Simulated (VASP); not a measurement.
A convergence study with VASP on MnCo (space group P4mm): a few settings are varied, all else stays as given below, so the limit is that of these other settings. The cell's lengths are 1 % over those of the tabulated start and one atom is moved, so it is off equilibrium.

```xyz
2
Lattice="2.8821 0.0000 0.0000 0.0000 2.8821 0.0000 0.0000 0.0000 2.8821" Properties=species:S:1:pos:R:3 pbc="T T T"
Mn     0.0000     0.0000     0.0000
Co     1.5017     1.4411     1.4411
```

Level of theory: PBEsol GGA, VASP's PBE PAW potentials (set 64) (plane waves; VASP). The last row used: 550 eV cut-off, 10×10×10 Γ-centred mesh, first-order Methfessel-Paxton smearing of 0.10 eV, potentials Mn_pv Co.

Other spin orders were not tried in this run.

```csv
setting,E (eV/atom),pressure (GPa),largest force (eV/Å),moment (μB),electronic steps
"ALGO = Normal, EDIFF = 1E-2",-8.6450,-3.85,0.353,4.043,10
"ALGO = Normal, EDIFF = 1E-3",-8.6454,-14.01,0.360,4.050,11
"ALGO = Normal, EDIFF = 1E-4",-8.6453,-14.53,0.360,4.053,13
"ALGO = Normal, EDIFF = 1E-5",-8.6453,-14.10,0.360,4.054,15
"ALGO = Normal, EDIFF = 1E-6",-8.6453,-14.10,0.360,4.054,15
"ALGO = Normal, EDIFF = 1E-7",-8.6453,-14.01,0.360,4.054,17
"ALGO = Normal, EDIFF = 1E-8",-8.6453,-14.00,0.360,4.054,20
"ALGO = Normal, EDIFF = 1E-9",-8.6453,-14.00,0.360,4.054,22
"ALGO = Fast, EDIFF = 1E-2",-8.6458,6.39,0.353,4.045,10
"ALGO = Fast, EDIFF = 1E-3",-8.6454,-13.98,0.356,4.051,11
"ALGO = Fast, EDIFF = 1E-4",-8.6453,-14.73,0.361,4.052,13
"ALGO = Fast, EDIFF = 1E-5",-8.6453,-14.16,0.360,4.054,15
"ALGO = Fast, EDIFF = 1E-6",-8.6453,-13.95,0.360,4.054,16
"ALGO = Fast, EDIFF = 1E-7",-8.6453,-14.00,0.360,4.054,18
"ALGO = Fast, EDIFF = 1E-8",-8.6453,-14.00,0.360,4.054,20
"ALGO = Fast, EDIFF = 1E-9",-8.6453,-14.00,0.360,4.054,22
"ALGO = All, EDIFF = 1E-3",-8.6447,-12.23,0.356,4.054,18
"ALGO = All, EDIFF = 1E-4",-8.6453,-13.76,0.360,4.054,22
"ALGO = All, EDIFF = 1E-5",-8.6453,-14.07,0.360,4.054,23
"ALGO = All, EDIFF = 1E-6",-8.6453,-14.01,0.361,4.054,26
"ALGO = All, EDIFF = 1E-7",-8.6453,-14.01,0.360,4.054,29
"ALGO = All, EDIFF = 1E-8",-8.6453,-14.01,0.360,4.054,32
"ALGO = All, EDIFF = 1E-9",-8.6453,-14.01,0.360,4.054,34
```

Left out are rungs that failed or repeat a setting and relaxations that didn't move; long series are thinned to 24 rows.

The structure comes from a computed database's MnCo entry (space group no. 221); how it stands against other phases isn't given here. The cell was not relaxed at this level, it is distorted from the ideal structure.
